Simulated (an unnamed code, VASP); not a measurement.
# Al2SnSe5 (1T-SnSe2 under alpha-Al2Se3 ferroelectric layer, AA'): VASP beside the unnamed code

Wanted: the spread between two codes on one cell, functional and k mesh. Of the first pair: The structure shown is the start of the unnamed-code relaxation below; VASP solves that cell, so the two are compared at the walk's first step.

Program: the unnamed code. Level of theory: plane waves, with VASP 6.6.1 beside it; PBE with D3(BJ). Results are calculated unless marked as measured.

## Step 1: The structure

The cell holds 8 atoms: 5 Se, 1 Sn and 2 Al. Cell: a = 3.830 Å, b = 3.830 Å, c = 54.623 Å, α = 90.0°, β = 90.0°, γ = 120.0°. Vacuum lies along c.

## Step 2: unnamed code: relaxation, PBE with D3(BJ)

The unnamed code runs on its default PAW (the set named soft_2) files.

The two programs are compared at the cell with which this relaxation starts, whose forces are those of its first step.

File input.yaml:

```yaml
crystal:
  lattice:
    - [3.83, 0.0, 0.0]
    - [-1.915, 3.3168772965, 0.0]
    - [0.0, 0.0, 54.622607505]
  atoms:
    - { symbol: Se, position: [0.6666666667, 0.3333333333, 0.3917791731] }
    - { symbol: Sn, position: [0.0, 0.0, 0.4110979967] }
    - { symbol: Se, position: [0.3333333333, 0.6666666667, 0.4304168204] }
    - { symbol: Se, position: [0.3333333333, 0.6666666667, 0.4871698782] }
    - { symbol: Al, position: [0.0, 0.0, 0.5104200842] }
    - { symbol: Se, position: [0.0, 0.0, 0.5545410098] }
    - { symbol: Al, position: [0.6666666667, 0.3333333333, 0.5853365294] }
    - { symbol: Se, position: [0.3333333333, 0.6666666667, 0.6082208269] }
  periodic: [true, true, false]
kpoints:
  mp_grid: { grid: [12, 12, 1] }
hamiltonian:
  xc: pbe
  dispersion: d3bj
scf:
  occupations: { method: fermi_dirac, width: 0.05 }
  convergence: { dr2_threshold: 1.0e-09 }
relax:
  f_tol: 0.004
  max_steps: 90
  cell: {}
output:
  write_potential: true
  write_density: true
  volumetric_format: npy
```

Started as:

```
$ dft run input.yaml --threads 4 --pin off --max-ram 6144MiB --backend cpu --events-out ev --progress --plain --runs-dir out
```

Numbers of over 12 decimals in the logs are rounded to 6 here.

Output:

```text
Warning: relax.cell: scf.convergence.dr2_threshold = 1e-9 eV is looser than the 1.67987398205e-10 eV advised for a relaxation that steers and ends on the stress (1e-10 eV for each atom of the cell: 8, times the square of relax.cell.stress_2d_tol = 0.05 N/m over 21.8 Å (the atoms' height at the walk's start and 5 Å past either face), 2.291e-2 GPa, over a crystal's default 0.05). What an SCF threshold leaves in a stress goes as its square root, and in the free energy as the threshold itself, and one threshold admits the most on a small cell: [figures from the program's tests cut] Set scf.convergence.dr2_threshold to 1.67987398205e-10 eV or tighter. [rest of the remark cut]
Engine: dft, aarch64-unknown-linux-gnu
Pseudopotentials: kind: paw
Pseudopotential: Se, paw, valence charge 16, recommended cutoff 420 eV (normal), Se.paw
Pseudopotential: Sn, paw, valence charge 14, recommended cutoff 420 eV (normal), Sn.paw
Pseudopotential: Al, paw, valence charge 3, recommended cutoff 420 eV (normal), Al.paw
Functional definition: PBE
  parameter kappa = 0.804
  parameter beta = 0.066725
  exchange = pbe_x(kappa = kappa, mu = beta*pi^2/3)
  correlation = pbe_c(beta = beta)
Crystal: 8 atoms, lattice volume = 693.906 Å³
Basis set: ecut = 420 eV, 13563 PW (Γ), exchange–correlation on 54×54×750 points (8 copies of the dense FFT grid, shifted against one another)
Bands: 60, of which v1, the nominal top of the filled ones, is band 50 counted from 1 (49 counted from 0)
Symmetry: 6 space group operations
Space group: P3m1 (ITA 156), of the structure as read, at distance tolerance 8.9e-5 Å
k-points: 19 of 144 (time reversal used)
Non-local potential: Se, projectors of the file, l = 0: 2, l = 1: 2, l = 2: 3, l = 3: 1
Non-local potential: Sn, projectors of the file, l = 0: 2, l = 1: 2, l = 2: 2, l = 3: 2
Non-local potential: Al, projectors of the file, l = 0: 2, l = 1: 2, l = 2: 1
PAW form: soft (Blöchl's): semilocal exchange-correlation on the pseudo side does not see the compensation charge
PAW one-centre angular grid: Se, 590 points (default); XC on 64 Gauss nodes
PAW one-centre angular grid: Sn, 590 points (default); XC on 64 Gauss nodes
PAW one-centre angular grid: Al, 110 points (default); XC on 64 Gauss nodes
Initial density: superposition of atomic densities (neutral atoms: chi_scale 0, normalization atom), corrected by the library's trained network
Initial wavefunctions: pseudopotential atomic-orbital guess
Functional: x = pbe(κ = 0.804, μ = 0.219515), c = pbe(β = 0.066725)
SCF iter   1: F=—  HF=-34448.431158 eV  |F-HF|=—  |Δ(HF+E_count)|=         —  Δρ=1.67e-3  dr2=4.82e-1  ethr=1.77e-3  ⟨swp⟩=16.7  Hψ=7078  notcnv=0  defer=17
preconditioner: auto → Resta (q_TF=auto, 1.975 Å⁻¹)  ε∞=1.8  [insulator: Δε(μ)=0.657 eV  Ē_g=9.784 eV  σ=0.050 eV  W_gap=0.99  n_scr=88 (ndim 8)  ℏωp=8.9 eV  f_vac=0.717  D(μ)=0.00/eV (n_scr^D=0)  ε∞_Penn≈1.8  vacuum switching on, ρ_ref=6.9e-3 e/Å³]
SCF iter   2: F=—  HF=-34448.814498 eV  |F-HF|=—  |Δ(HF+E_count)|=   3.83e-1  Δρ=8.27e-3  dr2=3.60e1  ethr=4.82e-4  ⟨swp⟩=4.6  Hψ=2083  notcnv=0  defer=79  recentre
preconditioner: auto → LDOS  [metal: Δε(μ)=0.056 eV  Ē_g=9.328 eV  σ=0.050 eV  W_gap=0.26  n_scr=88 (ndim 8)  ℏωp=8.8 eV  f_vac=0.718  D(μ)=4.92/eV (n_scr^D=18)  β→1.0]
SCF iter   3: F=—  HF=-34448.414548 eV  |F-HF|=—  |Δ(HF+E_count)|=   4.00e-1  Δρ=1.30e-3  dr2=3.62e-1  ethr=4.82e-4  ⟨swp⟩=4.1  Hψ=1906  notcnv=0  defer=66
SCF iter   4: F=—  HF=-34448.393473 eV  |F-HF|=—  |Δ(HF+E_count)|=   2.11e-2  Δρ=8.40e-4  dr2=1.67e-1  ethr=3.62e-4  ⟨swp⟩=2.2  Hψ=1567  notcnv=0  defer=73
SCF iter   5: F=—  HF=-34448.379898 eV  |F-HF|=—  |Δ(HF+E_count)|=   1.36e-2  Δρ=3.33e-4  dr2=4.03e-2  ethr=1.67e-4  ⟨swp⟩=2.9  Hψ=1544  notcnv=0  defer=77
SCF iter   6: F=—  HF=-34448.377475 eV  |F-HF|=—  |Δ(HF+E_count)|=   2.42e-3  Δρ=2.09e-4  dr2=1.80e-2  ethr=4.03e-5  ⟨swp⟩=2.6  Hψ=1753  notcnv=0  defer=67
SCF iter   7: F=—  HF=-34448.376828 eV  |F-HF|=—  |Δ(HF+E_count)|=   6.47e-4  Δρ=1.53e-4  dr2=1.15e-2  ethr=1.80e-5  ⟨swp⟩=1.8  Hψ=1279  notcnv=0  defer=67
SCF iter   8: F=—  HF=-34448.375921 eV  |F-HF|=—  |Δ(HF+E_count)|=   9.07e-4  Δρ=6.32e-5  dr2=9.51e-4  ethr=1.15e-5  ⟨swp⟩=1.9  Hψ=1279  notcnv=0  defer=67
SCF iter   9: F=—  HF=-34448.375849 eV  |F-HF|=—  |Δ(HF+E_count)|=   7.26e-5  Δρ=3.43e-5  dr2=5.19e-5  ethr=9.51e-7  ⟨swp⟩=2.8  Hψ=1538  notcnv=0  defer=67
[...]
SCF iter   2: F=—  HF=-34451.938478 eV  |F-HF|=—  |Δ(HF+E_count)|=   9.11e-5  Δρ=2.55e-5  dr2=3.92e-5  ethr=2.22e-8  ⟨swp⟩=3.0  Hψ=1745  notcnv=0
[...]
SCF iter   4: F=—  HF=-34451.938473 eV  |F-HF|=—  |Δ(HF+E_count)|=   2.71e-6  Δρ=3.05e-6  dr2=3.88e-7  ethr=1.22e-8  ⟨swp⟩=2.6  Hψ=1682  notcnv=0
SCF iter   5: F=—  HF=-34451.938453 eV  |F-HF|=—  |Δ(HF+E_count)|=   1.98e-5  Δρ=1.23e-6  dr2=4.46e-8  ethr=3.88e-10  ⟨swp⟩=3.2  Hψ=1843  notcnv=0
SCF iter   6: F=—  HF=-34451.938453 eV  |F-HF|=—  |Δ(HF+E_count)|=   8.06e-9  Δρ=3.53e-7  dr2=3.85e-9  ethr=4.46e-11  ⟨swp⟩=3.1  Hψ=1919  notcnv=0
SCF iter   7: F=-34451.938453 eV  HF=-34451.938453 eV  |F-HF|=5.09e-11  |Δ(HF+E_count)|=  8.73e-10  Δρ=1.22e-7  dr2=7.21e-10  ethr=1.00e-12  ⟨swp⟩=11.9  Hψ=7863  notcnv=0
SCF 12 converged in 7 iterations: F = -34451.938453 eV  dr2 = 7.21e-10
relax step  12: F+E_penalty+E_count = -34451.93845338 eV  Δ(F+E_penalty+E_count) = -1.874e-5 eV  max|allowed force component| = 5.481e-4 eV/Å  Δτ_max = 0.0016 Å  P = +0.002 N/m  Ω = 672.319 Å³  energy of the carried Pulay correction = +1.478e-3 eV  fix = [c, alpha, beta]  reactions: c +0.000 N/m  (7 SCF iters, accepted)
Initial wavefunctions: pseudopotential atomic-orbital guess (no wavefunctions were taken with the density)
iter 1 solved again at ethr=3.49e-7 eV; its pass at ethr=3.10e-3 eV (dr2=3.49e-4 eV) is discarded
SCF iter   1: F=—  HF=-34451.937446 eV  |F-HF|=—  |Δ(HF+E_count)|=         —  Δρ=1.24e-5  dr2=1.67e-7  ethr=3.49e-7  ⟨swp⟩=6.5  Hψ=10490  notcnv=0
eigensolver tolerance schedule: the retry pair's looser diagonalisation over-reported the residual by 2082.79 of it (diagonalisation noise at 0.31 of the residual, at the tolerance the schedule requests for it); recorded, not acted on — ethr = c·dr2/N_el stays at c = 1.0e-1
preconditioner: auto → LDOS  [insulator: Δε(μ)=0.132 eV  Ē_g=9.468 eV  σ=0.050 eV  W_gap=0.52  n_scr=88 (ndim 8)  ℏωp=9.1 eV  f_vac=0.697  D(μ)=0.60/eV (n_scr^D=6)  ε∞_Penn≈1.9  β→1.0]
SCF iter   2: F=—  HF=-34451.937513 eV  |F-HF|=—  |Δ(HF+E_count)|=   6.64e-5  Δρ=4.25e-6  dr2=2.29e-7  ethr=1.67e-10  ⟨swp⟩=5.2  Hψ=3753  notcnv=0
SCF iter   3: F=—  HF=-34451.937513 eV  |F-HF|=—  |Δ(HF+E_count)|=   1.55e-7  Δρ=1.99e-6  dr2=9.94e-8  ethr=1.67e-10  ⟨swp⟩=2.7  Hψ=2223  notcnv=0
SCF iter   4: F=—  HF=-34451.937513 eV  |F-HF|=—  |Δ(HF+E_count)|=   1.32e-8  Δρ=6.99e-7  dr2=8.01e-9  ethr=9.94e-11  ⟨swp⟩=3.0  Hψ=1756  notcnv=0
SCF iter   5: F=-34451.937513 eV  HF=-34451.937513 eV  |F-HF|=9.46e-11  |Δ(HF+E_count)|=  2.55e-10  Δρ=2.27e-7  dr2=9.93e-10  ethr=1.00e-12  ⟨swp⟩=14.4  Hψ=9669  notcnv=0
SCF 13 converged in 5 iterations: F = -34451.937513 eV  dr2 = 9.93e-10
relax step  13: F+E_penalty+E_count = -34451.93751251 eV  Δ(F+E_penalty+E_count) = +9.409e-4 eV  max|allowed force component| = 5.836e-4 eV/Å  Δτ_max = 0.0000 Å  P = -0.022 N/m  Ω = 672.319 Å³  fix = [c, alpha, beta]  reactions: c -0.000 N/m  stress off target by 2.24e-2 N/m on what of the cell is left free  SCF on the basis re-selected at this cell (its energy is not comparable with the rows above)  (5 SCF iters)
basis re-selected at this cell: Δ(F+E_penalty+E_count) = +9.409e-4 eV, ΔP = -0.024 N/m vs the last step (what re-selecting the basis moved, of the pressure what is left beyond the Pulay correction that the steps carried, after the strain that the cell walked since its last selection, with what the two solves' SCF thresholds leave and, on support functions, any second-order correction that the steps lacked; it is no m [...]
SCF converged after 5 iterations
Free energy (F): -34451.937513 eV
Harris-Foulkes:  -34451.937513 eV  (|F-HF|=9.46e-11)
Internal energy: -34451.932112 eV  (E = F + TS)
E sigma→0 (E₀):  -34451.934812 eV
Entropy (-TS):   -0.005401 eV (-0.675 meV/atom)
Fermi energy:    -5.776511 eV
--- Per-component energies (eV) ---
  E_band       = -3377.437524
  E_kinetic    = 828.837108
  E_local      = -615659.661576  (includes V_loc(G=0)·N_el)
  E_nonlocal   = -2991.245620
  E_hartree    = 307181.514816
  E_xc         = -983.056963
  E_vxc        = -645.262122  (∫ρ·V_xc dr)
  E_paw        = -14631.004516  (= ΣΔE_a)
  E_vpaw       = 726.881615  (= ΣTr[D̂ρ^β])
  E_aug_tail   = -0.003015  (compensation charges beyond the density's cutoff)
  E_ewald      = 291804.955672
  E_disp       = -2.268019  (pairwise vdW)
  E_smearing   = -0.005401  (= −TS)
  E_closure    = -0.000000  (closes the sum)
  Σ components = -34451.937513   (vs F -34451.937513, Δ=0.00e0)
--- Forces (eV/Å), atoms counted from 1 ---
  atom   1  Se     0.00000000    -0.00000000    -0.00052665
  atom   2  Sn     0.00000000     0.00000000    -0.00001036
  atom   3  Se     0.00000000     0.00000000     0.00028343
  atom   4  Se     0.00000000     0.00000000     0.00024409
  atom   5  Al     0.00000000    -0.00000000    -0.00011729
  atom   6  Se    -0.00000000     0.00000000     0.00058412
  atom   7  Al    -0.00000000     0.00000000    -0.00020967
  atom   8  Se     0.00000000    -0.00000000    -0.00024333
  max |Σ_I F_I| component: 4.34e-6 eV/Å
--- 2D stress c σ (N/m, compression-positive) ---
       -0.022429      -0.000000      -0.000000
       -0.000000      -0.022429      -0.000000
       -0.000000      -0.000000      -0.000000
  P = ½ c Tr σ = -0.0224 N/m
--- Band table (eV; the first three rows and the last of 19) ---
  k-point 0: bands = [... 46 lower, -6.3606, -6.3606, -5.9347, -5.9347, -4.7664, -3.9285, -3.2103, -2.7554, ... 6 higher]
  k-point 1: bands = [... 46 lower, -6.5578, -6.4405, -6.2544, -5.8822, -4.3793, -3.5179, -2.7582, -2.3975, ... 6 higher]
  k-point 2: bands = [... 46 lower, -6.9248, -6.6100, -6.4643, -5.8937, -4.1408, -3.1059, -2.5295, -2.3017, ... 6 higher]
  k-point 18: bands = [... 46 lower, -7.7843, -7.5059, -7.4359, -6.2168, -4.7906, -3.6267, -2.5529, -1.5293, ... 6 higher]
  the weakly bound empty levels are not read free of the cell's end (no_gap_told)
--- Relaxed structure (12 steps of the walk, 12 accepted, 1 SCFs on fresh bases) ---
  F+E_penalty+E_count = -34451.93751251 eV   max|allowed force component| = 5.836e-4 eV/Å   (the final SCF, on the basis selected at the relaxed cell)
  cell:  # Å, volume = 672.3185 Å³
    - [3.769954, 0.0, 0]
    - [-1.884977, 3.264876, 0]
    - [0, 0, 54.622607505]
  atoms:
    - { symbol: Se, position: [0.666667, 0.333333, 0.369994] }
    - { symbol: Sn, position: [-4.28048600133809e-17, -2.2551405187698243e-17, 0.399587] }
    - { symbol: Se, position: [0.333333, 0.666667, 0.429263] }
    - { symbol: Se, position: [0.333333, 0.666667, 0.498227] }
    - { symbol: Al, position: [-9.013928546590782e-19, -2.2551405187698483e-17, 0.518758] }
    - { symbol: Se, position: [-4.456014809671842e-18, -2.255140518769848e-17, 0.561195] }
    - { symbol: Al, position: [0.666667, 0.333333, 0.589731] }
    - { symbol: Se, position: [0.333333, 0.666667, 0.612227] }
```

Wall time 9.1 min (4 threads of Arm Neoverse N1, shared host); peak memory 1.5 GiB.

Reading the cycles: dr2 is the Hartree energy of the density residual (eV), the measure of convergence; HF is the Harris–Foulkes estimate of the energy, which meets the free energy F at convergence.

(Part 1 of 2 ends here.)

[Lines on the potential files, build, host, timing and source positions are cut from VASP's logs without a mark.]

[Logs are printed without paths, hosts, clocks, repeated set-up lines and the standing remarks that a program may print on its own settings, such as how far it seeks lower states.]

[Hosts, paths, dates, database ids (printed as entryN), source tags and the programs' standing remarks are cut or masked in the printed files.]

[VASP runs that did not converge can be left out without a line of their own.]
